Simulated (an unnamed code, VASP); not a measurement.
# Cross-check of InP (InP (110), 5 units) between VASP and the unnamed code

Wanted: the spread between two codes on one cell, functional and k mesh. The cell is taken from a series of runs on this material, whose earlier steps may have relaxed, scaled, displaced or heated it; both programs get it as it stands.

Calculated with the unnamed code; plane waves, with VASP 6.6.1 beside it; PBEsol.

## (1) The structure

The cell holds 10 atoms: 5 In and 5 P. Its edges and angles: a = 4.151 Å, b = 5.870 Å, c = 26.301 Å, α = 90.0°, β = 90.0°, γ = 90.0°. It derives from InP (zincblende InP). Vacuum lies along c.

Coordinates:

```
In P
1.0
     4.15072    0.00000    0.00000
     0.00000    5.87000    0.00000
     0.00000    0.00000   26.30143
In P
5 5
Cartesian
  2.0754 3.2362 9.4325
  0.0000 5.7290 10.9966
  2.0754 2.8226 13.1507
  0.0000 5.7290 15.3049
  2.0754 3.2362 16.8690
  0.0000 4.4731 8.7629
  2.0754 1.3349 11.0761
  0.0000 4.3182 13.1507
  2.0754 1.3349 15.2253
  0.0000 4.4731 17.5386
```

## (2) VASP: single point, PBEsol, pair 1

A single point takes one fixed geometry, so differences don't come from the geometry; what else differs is listed under the comparison.

Lines of VASP's logs that name or quote its potential files are left out.

INCAR reads:

```
SYSTEM = InP
PREC = Accurate
ENCUT = 400
EDIFF = 1E-06
NELM = 120
ISMEAR = -1
SIGMA = 0.03
LREAL = .FALSE.
ALGO = Normal
GGA = PS
NBANDS = 55
LORBIT = 11
LWAVE = .FALSE.
LCHARG = .FALSE.
ISIF = 2
LDIPOL = .TRUE.
IDIPOL = 3
DIPOL = 0.5 0.5 0.5
LVHAR = .TRUE.
LASPH = .TRUE.
GGA_COMPAT = .FALSE.
EFERMI = MIDGAP
NELMDL = -8
KPAR = 4
```

POSCAR reads:

```
InP
1.0
    4.1507168100      0.0000000000      0.0000000000
    0.0000000000      5.8700000000      0.0000000000
    0.0000000000      0.0000000000     26.3014336111
In P
5 5
Direct
    0.5000000000      0.5513158824      0.3586296690
    0.0000000000      0.9759874834      0.4180977514
    0.5000000000      0.4808594275      0.5000000018
    0.0000000000      0.9759874834      0.5819022523
    0.5000000000      0.5513158824      0.6413703346
    0.0000000000      0.7620339856      0.3331709469
    0.5000000000      0.2274115598      0.4211214552
    0.0000000000      0.7356427501      0.5000000018
    0.5000000000      0.2274115598      0.5788785484
    0.0000000000      0.7620339856      0.6668290567
```

KPOINTS reads:

```
Automatic mesh
0
Gamma
8 6 1
0 0 0
```

PAW data sets: In_d and P (PBE family, release 64).

The run is started by

```bash
$ mpirun -np 4 vasp_std
```

Numbers of over 12 decimals in the logs are rounded to 6 here.

Output:

```text
[banner, memory and clock lines left out]
running    4 mpi-ranks, on    1 nodes
 distrk:  each k-point on    1 cores,    4 groups
 distr:  one band on    1 cores,    1 groups

 POSCAR found type information on POSCAR InP
 POSCAR found :  2 types and      10 ions
|                                                                             |
|               ----> ADVICE to this user running VASP <----                  |
|                                                                             |
|     You enforced a specific xc type in the INCAR file but a different       |
|     [... a line on the potential file left out ...]
|     I HOPE YOU KNOW WHAT YOU ARE DOING!                                     |
|                                                                             |

 LDA part: xc-table for (Slater+PW92), standard interpolation
 POSCAR, INCAR and KPOINTS ok, starting setup
 FFT: planning ... GRIDC
 FFT: planning ... GRID_SOFT
 FFT: planning ... GRID
 WAVECAR not read
 entering main loop
       N       E                     dE             d eps       ncg     rms          rms(c)
DAV:   1     0.707955391164E+03    0.70796E+03   -0.33794E+04  2456   0.119E+03
DAV:   2     0.327912685764E+02   -0.67516E+03   -0.66302E+03  2462   0.335E+02
DAV:   3    -0.426691321547E+02   -0.75460E+02   -0.74891E+02  2673   0.155E+02
DAV:   4    -0.459838650776E+02   -0.33147E+01   -0.33065E+01  2811   0.353E+01
DAV:   5    -0.460981251912E+02   -0.11426E+00   -0.11424E+00  2978   0.570E+00
DAV:   6    -0.461035223179E+02   -0.53971E-02   -0.53970E-02  3499   0.114E+00
DAV:   7    -0.461036359280E+02   -0.11361E-03   -0.11361E-03  3442   0.158E-01
DAV:   8    -0.461036411172E+02   -0.51892E-05   -0.51893E-05  3378   0.322E-02    0.119E+01
DAV:   9    -0.438999500860E+02    0.22037E+01   -0.44807E+00  2858   0.198E+01    0.681E+00
DAV:  10    -0.437099834951E+02    0.18997E+00   -0.22718E+00  3234   0.782E+00    0.178E+00
DAV:  11    -0.436850775841E+02    0.24906E-01   -0.35596E-01  2892   0.500E+00    0.137E+00
DAV:  12    -0.436865188782E+02   -0.14413E-02   -0.24787E-02  2809   0.948E-01    0.850E-01
DAV:  13    -0.436876568467E+02   -0.11380E-02   -0.63981E-03  3090   0.530E-01    0.342E-01
DAV:  14    -0.436886621734E+02   -0.10053E-02   -0.17146E-03  2587   0.295E-01    0.111E-01
[...]
DAV:  23    -0.436898198142E+02   -0.18176E-04   -0.42777E-07  1721   0.340E-03    0.142E-03
DAV:  24    -0.436898261534E+02   -0.63392E-05   -0.14578E-06  1751   0.288E-03    0.180E-03
DAV:  25    -0.436898303564E+02   -0.42030E-05   -0.97562E-08  1698   0.244E-03    0.130E-03
DAV:  26    -0.436898382576E+02   -0.79012E-05   -0.36709E-07  1622   0.196E-03    0.755E-04
DAV:  27    -0.436898398338E+02   -0.15762E-05   -0.28606E-08  1553   0.106E-03    0.466E-04
DAV:  28    -0.436898417296E+02   -0.18958E-05   -0.35605E-08  1548   0.929E-04    0.209E-04
DAV:  29    -0.436898435760E+02   -0.18464E-05   -0.49980E-08  1588   0.811E-04    0.153E-04
DAV:  30    -0.436898439797E+02   -0.40369E-06   -0.87524E-09  1472   0.518E-04
   1 F= -.43689844E+02 E0= -.43689844E+02  d E =-.321556E-08
```

OUTCAR, selected parts (step 2):

```text
ion  position               nearest neighbor table
   1  0.500  0.551  0.359-   6 2.51   6 2.51   7 2.51   2 3.60   2 3.60   3 3.74
   2  0.000  0.976  0.418-   7 2.55   7 2.55   6 2.56   8 2.58   1 3.60   1 3.60
   3  0.500  0.481  0.500-   7 2.55   9 2.55   8 2.56   8 2.56   1 3.74   5 3.74
   4  0.000  0.976  0.582-   9 2.55   9 2.55  10 2.56   8 2.58   5 3.60   5 3.60
   5  0.500  0.551  0.641-  10 2.51  10 2.51   9 2.51   4 3.60   4 3.60   3 3.74
   6  0.000  0.762  0.333-   1 2.51   1 2.51   2 2.56
   7  0.500  0.227  0.421-   1 2.51   2 2.55   2 2.55   3 2.55
   8  0.000  0.736  0.500-   3 2.56   3 2.56   2 2.58   4 2.58
   9  0.500  0.227  0.579-   5 2.51   4 2.55   4 2.55   3 2.55
  10  0.000  0.762  0.667-   5 2.51   5 2.51   4 2.56

  LATTYP: Found a simple orthorhombic cell.
 ALAT       =     4.1507168100
 B/A-ratio  =     1.4142135609
 C/A-ratio  =     6.3366003548

 Subroutine GETGRP returns: Found  4 space group operations
 (whereof  4 operations were pure point group operations)

The static configuration has the point symmetry C_2v.

 Found     20 irreducible k-points:

   k-points           NKPTS =     20   k-points in BZ     NKDIM =     20   number of bands    NBANDS=     55

   dimension x,y,z NGX =    28 NGY =   40 NGZ =  180
   dimension x,y,z NGXF=    56 NGYF=   80 NGZF=  360

   ENCUT  =  400.0 eV  29.40 Ry    5.42 a.u.   6.77  9.57 42.89*2*pi/ulx,y,z

   NELECT =      90.0000    total number of electrons

 k-points in reciprocal lattice and weights: Automatic mesh
   0.00000000  0.00000000  0.00000000       0.021
   0.12500000  0.00000000  0.00000000       0.042
   0.25000000  0.00000000  0.00000000       0.042
   0.37500000  0.00000000  0.00000000       0.042
   0.50000000  0.00000000  0.00000000       0.021
   0.00000000  0.16666667  0.00000000       0.042
   0.12500000  0.16666667  0.00000000       0.083
   0.25000000  0.16666667  0.00000000       0.083
   0.37500000  0.16666667  0.00000000       0.083
[...]
0.37500000  0.50000000  0.00000000       0.042
   0.50000000  0.50000000  0.00000000       0.021

 dipolmoment           0.000000      0.000000     -0.000003 electrons x Angstroem

 average (electrostatic) potential at core
       1-101.8505       2-101.6530       3-101.7153       4-101.6530       5-101.8505
       6 -88.6500       7 -89.0178       8 -88.9212       9 -89.0178      10 -88.6500

 E-fermi :  -0.6566

 k-point     1 :       0.0000    0.0000    0.0000
  band No.  band energies     occupation
    ...
     41      -2.0004      2.00000
     42      -1.5695      2.00000
     43      -1.5541      2.00000
     44      -1.4205      2.00000
     45      -1.1496      2.00000
     46      -0.0344      0.00000
     47       0.6422      0.00000
     48       0.8506      0.00000
     49       1.1916      0.00000
     50       1.2411      0.00000
    ...

 k-point     2 :       0.1250    0.0000    0.0000
  band No.  band energies     occupation
    ...
     41      -2.5192      2.00000
     42      -2.0244      2.00000
     43      -1.9186      2.00000
     44      -1.5625      2.00000
     45      -1.5401      2.00000
     46       0.5514      0.00000
     47       0.9379      0.00000
     48       1.3248      0.00000
     49       1.5884      0.00000
     50       1.7102      0.00000
    ...

 k-point     3 :       0.2500    0.0000    0.0000
  band No.  band energies     occupation
    ...
     41      -2.8000      2.00000
     42      -2.5210      2.00000
     43      -2.3410      2.00000
     44      -1.9655      2.00000
     45      -1.6364      2.00000
     46       0.7296      0.00000
     47       0.9496      0.00000
     48       1.2288      0.00000
     49       1.5224      0.00000
     50       1.7122      0.00000
    ...

  Total       -1.5737554     -0.6084739     -0.0643913      0.0000000      0.0000000      0.0000000
  in kB       -3.9346599     -1.5212895     -0.1609894      0.0000000      0.0000000      0.0000000
  external PRESSURE =      -1.8723129 kB  Pullay stress =       0.0000000 kB

  energy-cutoff  :      400.00
  volume of cell :      640.83
      direct lattice vectors                 reciprocal lattice vectors
     4.150716810  0.000000000  0.000000000     0.240922242  0.000000000  0.000000000
     0.000000000  5.870000000  0.000000000     0.000000000  0.170357751  0.000000000
     0.000000000  0.000000000 26.301433611     0.000000000  0.000000000  0.038020741

 POSITION                                       TOTAL-FORCE (eV/Angst)
 -----------------------------------------------------------------------------------
      2.07536      3.23622      9.43247        -0.000000      0.007237      0.001174
      0.00000      5.72905     10.99657        -0.000000     -0.004753     -0.003586
      2.07536      2.82264     13.15072        -0.000000     -0.000851      0.000000
      0.00000      5.72905     15.30486        -0.000000     -0.004753      0.003586
      2.07536      3.23622     16.86896        -0.000000      0.007237     -0.001174
      0.00000      4.47314      8.76287        -0.000000     -0.005504     -0.000030
      2.07536      1.33491     11.07610        -0.000000      0.002561     -0.000509
      0.00000      4.31822     13.15072        -0.000000      0.001769      0.000000
      2.07536      1.33491     15.22534         0.000000      0.002561      0.000509
      0.00000      4.47314     17.53856        -0.000000     -0.005504      0.000030
 -----------------------------------------------------------------------------------
    total drift:                                0.000000      0.003821     -0.000314

  FREE ENERGIE OF THE ION-ELECTRON SYSTEM (eV)
  ---------------------------------------------------
  free  energy   TOTEN  =       -43.6898439797 eV

  energy  without entropy=      -43.6898439765  energy(sigma->0) =      -43.68984398

 vacuum level on the upper side and lower side of the slab         4.024         4.024

 total charge
# of ion       s       p       d       tot
------------------------------------------
    1        0.894   0.672   9.883  11.449
    2        0.829   0.758   9.898  11.485
    3        0.830   0.762   9.896  11.488
    4        0.829   0.758   9.898  11.485
    5        0.894   0.672   9.883  11.449
    6        1.077   1.383   0.000   2.460
    7        1.033   1.469   0.000   2.501
    8        1.033   1.458   0.000   2.490
    9        1.033   1.469   0.000   2.501
   10        1.077   1.383   0.000   2.460
--------------------------------------------------
tot          9.527  10.782  49.459  69.769

[... 3 further parts left out ...]
```

## (3) the unnamed code: single point, PBEsol, pair 1

The unnamed code runs on its default PAW (the set named soft_2) files.

The same cell, functional, mesh and smearing now go to the unnamed code, which takes its cutoff from its data sets.

input.yaml reads:

```yaml
crystal:
  lattice:
    - [4.15071681, 0.0, 0.0]
    - [0.0, 5.87, 0.0]
    - [0.0, 0.0, 26.3014336111]
  atoms:
    - { symbol: In, position: [0.5, 0.5513158351, 0.358629669] }
    - { symbol: P, position: [0.0, 0.7620339365, 0.3331709464] }
    - { symbol: In, position: [0.0, -0.0240125374, 0.4180977561] }
    - { symbol: P, position: [0.5, 0.2274115416, 0.421121446] }
    - { symbol: In, position: [0.5, 0.4808594275, 0.5000000061] }
    - { symbol: P, position: [0.0, 0.7356427501, 0.4999999894] }
    - { symbol: In, position: [0.0, -0.0240124958, 0.581902257] }
    - { symbol: P, position: [0.5, 0.227411578, 0.5788785392] }
    - { symbol: In, position: [0.5, 0.5513159298, 0.6413703346] }
    - { symbol: P, position: [0.0, 0.7620340346, 0.6668290562] }
kpoints:
  mp_grid: { grid: [8, 6, 1] }
hamiltonian:
  xc: pbesol
scf:
  occupations: { method: fermi_dirac, width: 0.03 }
  convergence: { dr2_threshold: 1.0e-09 }
efield:
  axis: 3
  dipole_correction: true
  ramp_position: 0.97
  ramp_width: 0.06
output:
  eigenvalues: true
  write_potential: true
  write_density: true
  volumetric_format: npy
```

The run is started by

```bash
$ dft run input.yaml --threads 4 --pin off --max-ram 12288MiB --backend cpu --events-out ev --progress --plain --runs-dir out
```

Output:

```text
Engine: dft, aarch64-unknown-linux-gnu
Pseudopotentials: kind: paw
Pseudopotential: In, paw, valence charge 13, recommended cutoff 420 eV (normal), In.paw
Pseudopotential: P, paw, valence charge 5, recommended cutoff 420 eV (normal), P.paw
Functional definition: PBEsol
  exchange = pbesol_x
  correlation = pbesol_c
Crystal: 10 atoms, lattice volume = 640.827 Å³
Basis set: ecut = 420 eV, 12465 PW (Γ)
Bands: 55, of which v1, the nominal top of the filled ones, is band 45 counted from 1 (44 counted from 0)
Symmetry: 2 space group operations
k-points: 20 of 48 (time reversal used)
Non-local potential: In, projectors of the file, l = 0: 2, l = 1: 2, l = 2: 2, l = 3: 2
Non-local potential: P, projectors of the file, l = 0: 2, l = 1: 2, l = 2: 2
PAW form: soft (Blöchl's): semilocal exchange-correlation on the pseudo side does not see the compensation charge
PAW frozen core: In, regenerated for the run's functional, and the local potential with it (the file was generated under x = pbe(κ = 0.804, μ = 0.219515), c = pbe(β = 0.066725))
PAW frozen core: P, regenerated for the run's functional, and the local potential with it (the file was generated under x = pbe(κ = 0.804, μ = 0.219515), c = pbe(β = 0.066725))
PAW one-centre angular grid: In, 590 points (default); XC on 64 Gauss nodes
PAW one-centre angular grid: P, 110 points (default); XC on 64 Gauss nodes
Initial density: superposition of atomic densities (neutral atoms: chi_scale 0, normalization atom), corrected by the library's trained network
Initial wavefunctions: pseudopotential atomic-orbital guess
Functional: x = pbesol(κ = 0.804, μ = 0.123457), c = pbesol(β = 0.046)
SCF iter   1: F=—  HF=-31327.247702 eV  |F-HF|=—  |Δ(HF+E_count)|=         —  Δρ=3.37e-3  dr2=1.20e-1  ethr=1.77e-3  p=0.000 e·Å  D=5.41e-8 V/Å  ΔV_dip=-0.00 eV  dr2_dipole=1.13e-7  V_vac-E_F(+/−)=4.72/4.72 eV  ⟨swp⟩=11.7  Hψ=5826  notcnv=0  defer=7
efield: sawtooth ramp at fractional position 0.9700 (set: `efield.ramp_position`, or a place that a band, a saddle search or an elastic batch's reference lends), width 0.0600; the density the first Hamiltonian is built on has a dipole p = 0.000 e·Å; the dipole correction subtracts the counter field D = 5.41e-8 V/Å, which shifts the + side's vacuum level by -0.00 eV against the − side's; the planar-averaged density in the ramp window peaks in size at 2.6e-6 e/Å³
preconditioner: auto → Resta (q_TF=auto, 1.967 Å⁻¹)  ε∞=2.2  [insulator: Δε(μ)=0.874 eV  Ē_g=12.844 eV  σ=0.030 eV  W_gap=1.00  n_scr=84 (ndim 8)  ℏωp=13.9 eV  f_vac=0.568  D(μ)=0.00/eV (n_scr^D=0)  ε∞_Penn≈2.2  vacuum switching on, ρ_ref=1.2e-2 e/Å³]
SCF iter   2: F=—  HF=-31327.218066 eV  |F-HF|=—  |Δ(HF+E_count)|=   2.96e-2  Δρ=1.25e-3  dr2=2.85e-2  ethr=1.33e-4  p=0.000 e·Å  D=6.24e-5 V/Å  ΔV_dip=-0.00 eV  dr2_dipole=7.04e-7  V_vac-E_F(+/−)=4.79/4.79 eV  ⟨swp⟩=3.8  Hψ=2286  notcnv=0  defer=54
SCF iter   3: F=—  HF=-31327.217249 eV  |F-HF|=—  |Δ(HF+E_count)|=   8.16e-4  Δρ=6.89e-4  dr2=1.96e-2  ethr=3.17e-5  p=-0.000 e·Å  D=-1.01e-4 V/Å  ΔV_dip=0.00 eV  dr2_dipole=2.07e-6  V_vac-E_F(+/−)=4.65/4.65 eV  ⟨swp⟩=3.8  Hψ=1952  notcnv=0  defer=54
SCF iter   4: F=—  HF=-31327.214954 eV  |F-HF|=—  |Δ(HF+E_count)|=   2.30e-3  Δρ=2.65e-4  dr2=4.94e-4  ethr=2.17e-5  p=0.000 e·Å  D=5.16e-5 V/Å  ΔV_dip=-0.00 eV  dr2_dipole=5.24e-7  V_vac-E_F(+/−)=4.70/4.70 eV  ⟨swp⟩=2.9  Hψ=1407  notcnv=0  defer=54
SCF iter   5: F=—  HF=-31327.215214 eV  |F-HF|=—  |Δ(HF+E_count)|=   2.60e-4  Δρ=7.33e-5  dr2=9.54e-5  ethr=5.48e-7  p=-0.001 e·Å  D=-2.58e-4 V/Å  ΔV_dip=0.01 eV  dr2_dipole=1.36e-5  V_vac-E_F(+/−)=4.70/4.69 eV  ⟨swp⟩=2.5  Hψ=1998  notcnv=0  defer=54
SCF iter   6: F=—  HF=-31327.215236 eV  |F-HF|=—  |Δ(HF+E_count)|=   2.20e-5  Δρ=3.52e-5  dr2=9.26e-5  ethr=1.06e-7  p=0.002 e·Å  D=4.94e-4 V/Å  ΔV_dip=-0.01 eV  dr2_dipole=4.82e-5  V_vac-E_F(+/−)=4.68/4.70 eV  ⟨swp⟩=2.5  Hψ=1685  notcnv=0  defer=54
SCF iter   7: F=—  HF=-31327.215223 eV  |F-HF|=—  |Δ(HF+E_count)|=   1.29e-5  Δρ=1.81e-5  dr2=4.03e-6  ethr=1.03e-7  p=-0.000 e·Å  D=-6.94e-5 V/Å  ΔV_dip=0.00 eV  dr2_dipole=9.22e-7  V_vac-E_F(+/−)=4.69/4.69 eV  ⟨swp⟩=2.0  Hψ=1185  notcnv=0  defer=54
SCF iter   8: F=—  HF=-31327.215257 eV  |F-HF|=—  |Δ(HF+E_count)|=   3.32e-5  Δρ=7.40e-6  dr2=4.12e-7  ethr=4.48e-9  p=-0.000 e·Å  D=-2.43e-6 V/Å  ΔV_dip=0.00 eV  dr2_dipole=1.11e-9  V_vac-E_F(+/−)=4.69/4.69 eV  ⟨swp⟩=2.4  Hψ=1664  notcnv=0  defer=54
SCF iter   9: F=—  HF=-31327.215257 eV  |F-HF|=—  |Δ(HF+E_count)|=   4.88e-7  Δρ=1.84e-6  dr2=3.08e-8  ethr=4.57e-10  p=-0.000 e·Å  D=-3.33e-7 V/Å  ΔV_dip=0.00 eV  dr2_dipole=1.25e-10  V_vac-E_F(+/−)=4.69/4.69 eV  ⟨swp⟩=2.1  Hψ=1541  notcnv=0  defer=54
SCF iter  10: F=—  HF=-31327.215257 eV  |F-HF|=—  |Δ(HF+E_count)|=   2.91e-8  Δρ=4.75e-7  dr2=1.69e-9  ethr=3.43e-11  p=0.000 e·Å  D=7.40e-8 V/Å  ΔV_dip=-0.00 eV  dr2_dipole=4.03e-12  V_vac-E_F(+/−)=4.69/4.69 eV  ⟨swp⟩=2.5  Hψ=1968  notcnv=0  defer=54
SCF iter  11: F=-31327.215257 eV  HF=-31327.215257 eV  |F-HF|=2.62e-10  |Δ(HF+E_count)|=   1.71e-9  Δρ=1.87e-7  dr2=6.38e-10  ethr=1.11e-12  p=0.000 e·Å  D=4.33e-7 V/Å  ΔV_dip=-0.00 eV  dr2_dipole=6.42e-12  V_vac-E_F(+/−)=4.69/4.69 eV  ⟨swp⟩=13.1  Hψ=3688  notcnv=0
SCF 1 converged in 11 iterations: F = -31327.215257 eV  dr2 = 6.38e-10
  greatest PAW one-centre occupation: 0.982 electrons in one spin orbital (limit 2), on the In atom at site 8 (counted from 0), in its partial waves of l = 2
WARN: The output density's exchange-correlation potential varies sharply where the density is thin. Do not read a vacuum level from v_tot or v_xc, or from such a field of the output density. On a cell that repeats whose density bears no net charge and no dipole along the vacuum's axis use v_es (v_loc + v_h of the components); under efield.dipole_correction with no amplitude use v_es + v_field, which holds any externa [...]
SCF converged after 11 iterations
Free energy (F): -31327.215257 eV
Harris-Foulkes:  -31327.215257 eV  (|F-HF|=2.62e-10)
Internal energy: -31327.215257 eV  (E = F + TS)
E sigma→0 (E₀):  -31327.215257 eV
Fermi energy:    0.047273 eV
Dipole field:    D = -0.000001 V/Å  (p = -0.000005 e·Å, saw-weighted, corrected)
Work function:   Φ+ = 4.6884 eV   Φ− = 4.6884 eV
Levels:          The Fermi level and band energies are counted from a zero that moves with the ramp; work functions are not
--- Per-component energies (eV) ---
  E_band       = -919.727297
  E_kinetic    = 1561.074845
  E_local      = -58475.449619  (includes V_loc(G=0)·N_el)
  E_nonlocal   = 2013.248137
  E_hartree    = 28166.386264
  E_xc         = -1367.682342
  E_vxc        = -796.669822  (∫ρ·V_xc dr)
  E_paw        = -23192.492563  (= ΣΔE_a)
  E_vpaw       = -1554.704141  (= ΣTr[D̂ρ^β])
  E_aug_tail   = 0.000144  (compensation charges beyond the density's cutoff)
  E_efield     = 0.000000  (sawtooth field / dipole correction)
  E_vefield    = 0.000000  (∫n·V_field dr)
  E_ewald      = 19966.289884
  E_core_change = 1.409993  (= ΣΔE_core)
  E_smearing   = -0.000000  (= −TS)
  E_closure    = 0.000000  (closes the sum)
  Σ components = -31327.215257   (vs F -31327.215257, Δ=0.00e0)
--- Band table (eV; the first three rows and the last of 20) ---
  k-point 0: bands = [... 41 lower, -0.8612, -0.8481, -0.7199, -0.4470, 0.6665, 1.3467, 1.5455, 1.8971, ... 6 higher]
  k-point 1: bands = [... 41 lower, -1.0363, -0.8228, -0.7916, -0.6575, 1.0876, 1.3294, 1.4260, 1.8577, ... 6 higher]
  k-point 2: bands = [... 41 lower, -1.1423, -1.0945, -1.0936, -0.8908, 1.1737, 1.2670, 1.6764, 1.7378, ... 6 higher]
  k-point 19: bands = [... 41 lower, -2.0271, -1.6588, -1.1250, -1.0489, 0.8097, 1.8180, 1.8733, 2.5390, ... 6 higher]
```

The job ended after 28 s (4 threads of Arm Neoverse V1, shared host; peak memory 1.5 GiB).

The column dr2 measures how far the density is from self-consistency, as an energy; F and HF (Harris–Foulkes) agree once it is small.

## (4) Side by side

Known differences besides the potentials themselves: the cutoff is 420 eV in the unnamed code and 400 eV in VASP; the unnamed code makes its cores anew for this functional, VASP keeps those of its PBE data sets. Total energies have different zeros and are not compared.

The two programs side by side:

```tsv
quantity	unnamed code	VASP	difference
gap on the k mesh (eV)	0.989	0.986	+0.003
```

A gap on the mesh is an upper bound, since the band edges may lie between its points. Where the cell holds vacuum, a pressure given here is an average over it and none of the material.

[end of part 1 of 2]

[Lines on the potential files, build, host, timing and source positions are cut from VASP's logs without a mark.]

[Logs are printed without paths, hosts, clocks, repeated set-up lines and the standing remarks that a program may print on its own settings, such as how far it seeks lower states.]

[Hosts, paths, dates, database ids (printed as entryN), source tags and the programs' standing remarks are cut or masked in the printed files.]

[VASP runs that did not converge can be left out without a line of their own.]
